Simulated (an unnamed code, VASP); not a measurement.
# TiAu (Au-Ti-Ti-Au stack, (100) layers): VASP beside the unnamed code, part 3 of 3

One calculation is typed for both programs; each brings its own data sets. How far apart do they land? The cell is taken from a series of runs on this material, whose earlier steps may have relaxed, scaled, displaced or heated it; both programs get it as it stands.

VASP 6.6.1 and the unnamed code.

So far: The starting structure; VASP: zone-centre phonons, PBEsol.

### Step 3. The unnamed code: zone-centre phonons, PBEsol

Level of this step: the unnamed code beside VASP: Kohn-Sham DFT, plane waves, PBEsol (unnamed code).

The unnamed code runs on its PAW soft_1 files.

The same cell, functional, mesh and smearing now go to the unnamed code, which takes its cutoff from its data sets.

input.yaml

```yaml
crystal:
  lattice:
    - [2.8703323436, 0.0, 0.0]
    - [0.0, 2.8703323436, 0.0]
    - [0.0, 0.0, 36.1997735946]
  atoms:
    - { symbol: Au, position: [0.0, 0.0, 0.1588172699] }
    - { symbol: Ti, position: [0.5, 0.5, 0.2106972266] }
    - { symbol: Ti, position: [0.0, 0.0, 0.2644408279] }
    - { symbol: Au, position: [0.5, 0.5, 0.3163207846] }
  periodic: [true, true, false]
kpoints:
  mp_grid: { grid: [6, 6, 1] }
hamiltonian:
  xc: pbesol
  pseudopotentials: { kind: paw, paw: { folder: soft_1 }, xc_functional: pbe }
scf:
  occupations: { method: methfessel_paxton, width: 0.2 }
output:
  eigenvalues: true
phonons:
  method: dfpt
  qmesh: [2, 2, 1]
  temperatures: { t_max: 1000, t_step: 50 }
  qpath:
    path: [[0.0, 0.0, 0.0], [0.0, 0.5, 0.0], [0.5, 0.5, 0.0], [0.0, 0.0, 0.0]]
    npoints: 10
```

Started as:

```bash
$ dft run input.yaml --threads 4 --pin off --max-ram 12288MiB --backend cpu --events-out ev --progress --plain --runs-dir out
```

Numbers of over 12 decimals in the logs are rounded to 6 here.

The log of the run:

```text
Warning: crystal.symmetry: narrowed to the stabiliser of the run's FFT grids — unitary ops 16 → 8. A phonons.method: dfpt run fills in the rows of the dynamical matrix that it does not solve by its symmetry operations, which is exact only for operations that map its FFT grids onto themselves: filled in by any other, the frequencies could depend on the order in which like atoms are typed, or, by more than the grids' own error, on where the crystal sits among the grids' points. Excluded: 8 operations. The run can therefore solve more perturbations, solve them on more k-points, or both, and cost more. [rest of the remark cut]
Engine: dft, aarch64-unknown-linux-gnu
Pseudopotentials: kind: paw
Pseudopotential: Au, paw, valence charge 19, recommended cutoff 420 eV (normal), soft_1/Au.paw
Pseudopotential: Ti, paw, valence charge 12, recommended cutoff 420 eV (normal), soft_1/Ti.paw
Functional definition: PBEsol
  exchange = pbesol_x
  correlation = pbesol_c
Crystal: 4 atoms, lattice volume = 298.243 Å³
Basis set: ecut = 420 eV, 5805 PW (Γ), exchange–correlation on 40×40×486 points (8 copies of the dense FFT grid, shifted against one another)
Bands: 38, of which v1, the nominal top of the filled ones, is band 31 counted from 1 (30 counted from 0)
Symmetry: 16 space group operations
k-points: 10 of 36 (irreducible under 8 space group operations)
Non-local potential: Au, projectors of the file, l = 0: 3, l = 1: 2, l = 2: 2, l = 3: 1
Non-local potential: Ti, projectors of the file, l = 0: 3, l = 1: 2, l = 2: 3, l = 3: 1
PAW form: soft (Blöchl's): semilocal exchange-correlation on the pseudo side does not see the compensation charge
PAW frozen core: Au, regenerated for the run's functional, and the local potential with it (the file was generated under x = pbe(κ = 0.804, μ = 0.219515), c = pbe(β = 0.066725))
PAW frozen core: Ti, regenerated for the run's functional, and the local potential with it (the file was generated under x = pbe(κ = 0.804, μ = 0.219515), c = pbe(β = 0.066725))
PAW one-centre angular grid: Au, 590 points (default); XC on 64 Gauss nodes
PAW one-centre angular grid: Ti, 590 points (default); XC on 64 Gauss nodes
Initial density: superposition of atomic densities (neutral atoms: chi_scale 0, normalization atom)
Initial wavefunctions: pseudopotential atomic-orbital guess
Functional: x = pbesol(κ = 0.804, μ = 0.123457), c = pbesol(β = 0.046)
SCF iter   1: F=—  HF=-30974.057391 eV  |F-HF|=—  |Δ(HF+E_count)|=         —  Δρ=8.78e-2  dr2=1.39e2  ethr=3.10e-3  ⟨swp⟩=14.4  Hψ=2601  notcnv=0
preconditioner: auto → LDOS  [metal: Δε(μ)=0.060 eV  Ē_g=4.082 eV  σ=0.200 eV  W_gap=0.24  n_scr=24 (ndim 8)  ℏωp=11.8 eV  f_vac=0.737  D(μ)=3.90/eV (n_scr^D=16)  β→1.0]
SCF iter   2: F=—  HF=-30969.512266 eV  |F-HF|=—  |Δ(HF+E_count)|=    4.55e0  S|Δr|=    0.00e0  Δρ=5.66e-2  dr2=1.59e1  ethr=3.10e-3  ⟨swp⟩=5.3  Hψ=1215  notcnv=0  defer=12
SCF iter   3: F=—  HF=-30965.978004 eV  |F-HF|=—  |Δ(HF+E_count)|=    3.53e0  S|Δr|=    0.00e0  Δρ=1.97e-2  dr2=9.79e-1  ethr=3.10e-3  ⟨swp⟩=4.5  Hψ=1124  notcnv=0  defer=7
SCF iter   4: F=—  HF=-30965.793945 eV  |F-HF|=—  |Δ(HF+E_count)|=   1.84e-1  S|Δr|=    0.00e0  Δρ=7.15e-3  dr2=2.15e-1  ethr=1.58e-3  ⟨swp⟩=3.0  Hψ=929  notcnv=0  defer=7
SCF iter   5: F=—  HF=-30965.758507 eV  |F-HF|=—  |Δ(HF+E_count)|=   3.54e-2  S|Δr|=    0.00e0  Δρ=2.13e-3  dr2=1.75e-2  ethr=3.46e-4  ⟨swp⟩=3.0  Hψ=727  notcnv=0  defer=7
SCF iter   6: F=—  HF=-30965.759420 eV  |F-HF|=—  |Δ(HF+E_count)|=   9.13e-4  S|Δr|=    0.00e0  Δρ=4.65e-4  dr2=9.65e-4  ethr=2.82e-5  ⟨swp⟩=2.8  Hψ=723  notcnv=0  defer=7
SCF iter   7: F=—  HF=-30965.759552 eV  |F-HF|=—  |Δ(HF+E_count)|=   1.32e-4  S|Δr|=    0.00e0  Δρ=1.25e-4  dr2=1.00e-4  ethr=1.56e-6  ⟨swp⟩=3.4  Hψ=751  notcnv=0  defer=7
SCF iter   8: F=—  HF=-30965.759550 eV  |F-HF|=—  |Δ(HF+E_count)|=   2.14e-6  S|Δr|=    0.00e0  Δρ=6.18e-5  dr2=1.54e-5  ethr=1.62e-7  ⟨swp⟩=3.4  Hψ=774  notcnv=0  defer=7
SCF iter   9: F=—  HF=-30965.759537 eV  |F-HF|=—  |Δ(HF+E_count)|=   1.27e-5  S|Δr|=    0.00e0  Δρ=1.88e-5  dr2=2.56e-6  ethr=2.48e-8  ⟨swp⟩=3.6  Hψ=762  notcnv=0  defer=7
SCF iter  10: F=—  HF=-30965.759573 eV  |F-HF|=—  |Δ(HF+E_count)|=   3.59e-5  S|Δr|=    0.00e0  Δρ=6.19e-6  dr2=2.33e-7  ethr=4.13e-9  ⟨swp⟩=3.0  Hψ=704  notcnv=0  defer=7
SCF iter  11: F=—  HF=-30965.759573 eV  |F-HF|=—  |Δ(HF+E_count)|=   1.60e-8  S|Δr|=    0.00e0  Δρ=1.70e-6  dr2=2.25e-8  ethr=3.75e-10  ⟨swp⟩=3.6  Hψ=676  notcnv=0  defer=7
SCF iter  12: F=—  HF=-30965.759573 eV  |F-HF|=—  |Δ(HF+E_count)|=  7.39e-10  S|Δr|=    0.00e0  Δρ=5.12e-7  dr2=7.07e-10  ethr=3.62e-11  ⟨swp⟩=3.4  Hψ=807  notcnv=0  defer=7
SCF iter  13: F=—  HF=-30965.759573 eV  |F-HF|=—  |Δ(HF+E_count)|=   1.11e-8  S|Δr|=    0.00e0  Δρ=1.89e-7  dr2=7.41e-11  ethr=1.14e-12  ⟨swp⟩=3.8  Hψ=873  notcnv=0  defer=7
SCF iter  14: F=-30965.759573 eV  HF=-30965.759573 eV  |F-HF|=2.44e-10  |Δ(HF+E_count)|=   3.27e-9  S|Δr|=    0.00e0  Δρ=3.82e-8  dr2=3.29e-12  ethr=1.00e-12  ⟨swp⟩=16.7  Hψ=3059  notcnv=0
SCF 1 converged in 14 iterations: F = -30965.759573 eV  dr2 = 3.29e-12
  greatest PAW one-centre occupation: 1.000 electrons in one spin orbital (limit 2), on the Au atom at site 3 (counted from 0), in its partial waves of l = 0
phonons: the bands overlap, so this run is a metal and interpolates without the dipole-dipole term. If the crystal is really an insulator or semiconductor, its LO-TO splitting is missing
NSCF: frozen V_eff on 10 k-points
WARN: eigensolver did not converge (k=5): 1 band(s) unlocked after 2 eigensolves, warm-restarted (20 sweeps on the last) at ethr=2.62e-12 eV (storage-precision floor; scheduled 1.00e-12 eV) (lowest unlocked band 37, counted from 0; max residual 2.09e-5 eV among the unlocked bands, 2.09e-5 eV over every band; other slots of this pass that fall short are told together in one closing line; warning suppressed until the next SCF loop or pass starts)
NSCF: frozen V_eff on 16 k-points
DFPT response loops at q = (0, 0, 0) (fractional): preconditioner auto → none (partly filled bands, converged f_vac=0.737); β = 0.50; Broyden in place of MSR1
NSCF: frozen V_eff on 32 k-points
DFPT response loops at q = (0, -0.5, 0) (fractional): mixed as the last ones told, above
NSCF: frozen V_eff on 32 k-points
DFPT response loops at q = (-0.5, -0.5, 0) (fractional): mixed as the last ones told, above
SCF converged after 14 iterations
Stability not checked: this state was not tested for a lower state beside it, because cold or Methfessel-Paxton smearing, or corrected tetrahedra, fill the levels in a way that the test cannot read (fill_not_monotonic; see scf.lower_state_search)
Free energy (F): -30965.759573 eV
Harris-Foulkes:  -30965.759573 eV  (|F-HF|=2.44e-10)
Internal energy: -30965.768812 eV  (E = F + TS)
E sigma→0 (E₀):  -30965.761883 eV
Entropy (-TS):   0.009239 eV (2.310 meV/atom)
Fermi energy:    -4.292155 eV
--- Per-component energies (eV) ---
  E_band       = -2120.080648
  E_kinetic    = 1719.143712
  E_local      = -273541.770904  (includes V_loc(G=0)·N_el)
  E_nonlocal   = 323.960145
  E_hartree    = 135667.096152
  E_xc         = -659.055207
  E_vxc        = -812.436273  (∫ρ·V_xc dr)
  E_paw        = -21214.407881  (= ΣΔE_a)
  E_vpaw       = -1143.172452  (= ΣTr[D̂ρ^β])
  E_aug_tail   = 0.003013  (compensation charges beyond the density's cutoff)
  E_ewald      = 126738.364336
  E_core_change = 0.897823  (= ΣΔE_core)
  E_smearing   = 0.009239  (= −TS)
  E_closure    = -0.000000  (closes the sum)
  Σ components = -30965.759573   (vs F -30965.759573, Δ=0.00e0)
--- Band table (eV; the first three rows and the last of 10) ---
  k-point 0: bands = [... 27 lower, -7.2829, -6.9599, -6.1242, -5.8942, -4.3989, -3.2967, -3.0946, -3.0946, ... 3 higher]
  k-point 1: bands = [... 27 lower, -7.6138, -6.5292, -5.7630, -5.5729, -4.1703, -3.8334, -3.2748, -3.0614, ... 3 higher]
  k-point 2: bands = [... 27 lower, -7.9719, -6.0736, -5.4314, -4.8181, -3.9275, -3.7899, -3.7253, -3.1796, ... 3 higher]
  k-point 9: bands = [... 27 lower, -5.7683, -5.4227, -5.4227, -3.4276, -3.4276, -1.7695, -1.7695, -1.6841, ... 3 higher]
--- Phonons (Γ-DFPT): 8 representative perturbations + reference (Σ response iterations 50) ---
  ASR residual: 3.017e-5 → 0.000e0 eV/Å²; symmetrization residual: 1.672e-5 eV/Å²
  The last average, over the group as it would stand without the narrowing to the FFT grids, took up to 1.180e-5 eV/Å² of the zone centre's force constants
  ASR residual per site (eV/Å²): 3.02e-5 2.85e-5 2.66e-5 2.20e-5
  Γ frequencies (cm⁻¹): 0.00 0.00 0.00 46.12 46.12 69.46 129.53 129.53 181.71 211.39 211.39 335.65
--- Phonons (arbitrary-q DFPT): 3 irreducible q on the 2×2×1 mesh ---
  q = [0.0000, 0.0000, 0.0000] (star 1, of the zone-centre solve; hermiticity 2.77e-6, symmetrization 1.28e-12, taken by the last average 9.76e-7): -0.00 -0.00 0.00 46.12 46.12 69.46 129.53 129.53 181.71 211.39 211.39 335.65
  q = [0.0000, -0.5000, 0.0000] (star 2, 12 solved perturbations on 16 of 36 k-point pairs; hermiticity 2.44e-6, symmetrization 2.68e-8, taken by the last average 8.52e-7): 61.54 61.54 66.16 66.16 113.16 113.16 165.23 165.23 227.58 227.58 290.57 290.57
  q = [-0.5000, -0.5000, 0.0000] (star 1, 8 solved perturbations in 104 linear systems a pass and spin channel, the states on 16 of 36 k-point pairs; hermiticity 4.45e-6, symmetrization 4.01e-9, taken by the last average 7.64e-7): 80.10 80.10 113.93 113.93 114.61 114.61 259.89 259.89 286.79 286.79 307.63 307.63
  sum rule: each row above includes the acoustic sum rule's correction from the zone centre's row sums; it moved no ω² by more than (0.40 cm⁻¹)²
  mesh force constants: q→R imaginary residual 1.14e-17; ASR residual 3.017e-5 → 0.000e0 eV/Å²; symmetrization residual 3.553e-15 eV/Å²
  interpolated dispersion: 31 rows × 12 modes
  density of states and harmonic sums: on the 22×22×1 q-mesh, interpolated from the force constants of a 2×2×1 supercell (no non-analytic term)
  largest difference from the sums on the solved wave vectors: F 1.60e-1 eV, S 2.24e-4 and C_V 6.41e-5 eV/K
  zero-point energy: 0.117478 eV/cell   skipped modes (ω ≤ 0): 3   left out of the sums: 5.17e-4 of the cell's modes: C_V's classical limit lies that fraction below 3 k_B per atom; for a crystal, a wire or a layer, F and S can be off by more, and a phonons.interpolated_qmesh denser along its periods is the remedy for the sampling
```

Wall time 3.3 min (4 threads of Arm Neoverse V2, shared host); peak memory 1.2 GiB.

### Step 4. Comparison

Known differences besides the potentials themselves: the unnamed code cuts the interaction across the vacuum, VASP repeats the sheet without a dipole correction; VASP's run holds the zone centre alone; the data sets hold 62 valence electrons in the unnamed code (on its PAW soft_1 files) and 46 in VASP; the cutoff is 420 eV in the unnamed code and 500 eV in VASP; the unnamed code makes its cores anew for this functional, VASP keeps those of its PBE data sets. Total energies have different zeros and are not compared.

Compared:

```tsv
quantity	unnamed code	VASP	difference
optical mode 1 to 2 (cm⁻¹)	46.1	45.9	+0.2
optical mode 3 (cm⁻¹)	69.5	69.4	+0.11 %
optical mode 4 to 5 (cm⁻¹)	129.5	130.0	-0.35 %
optical mode 6 (cm⁻¹)	181.7	182.8	-0.60 %
optical mode 7 to 8 (cm⁻¹)	211.4	209.3	+1.02 %
optical mode 9 (cm⁻¹)	335.6	336.0	-0.11 %
```

Modes are paired by rising frequency, not by their patterns, so a pair may set unlike modes beside each other; they are those without the splitting of longitudinal modes. Where the cell holds vacuum, a pressure given here is an average over it and none of the material.

### Step 5. Results

```yaml
r_m_s_difference_of_the_optical_zone_centre_modes_each_program_s_sorted_by_frequency_zone_centre_phonons_pbesol: 1.1 cm⁻¹
difference_in_optical_mode_7_to_8_zone_centre_phonons_pbesol: +1.0 %
```

The r.m.s. difference of the optical zone-centre modes, each program's sorted by frequency is 1.1 cm⁻¹ (zone-centre phonons, PBEsol). The data sets hold unlike numbers of valence electrons (62 in the unnamed code and 46 in VASP), so part of the differences may come from the potentials. Among the rows given in per cent, the largest difference of the zone-centre phonons, PBEsol pair is in optical mode 7 to 8, +1.0 %. How closely two codes agree says nothing of how well the functional describes the real material.

[Lines on the potential files, build, host, timing and source positions are cut from VASP's logs without a mark.]

[Logs are printed without paths, hosts, clocks, repeated set-up lines and the standing remarks that a program may print on its own settings, such as how far it seeks lower states.]

[Hosts, paths, dates, database ids (printed as entryN), source tags and the programs' standing remarks are cut or masked in the printed files.]

[VASP runs that did not converge can be left out without a line of their own.]
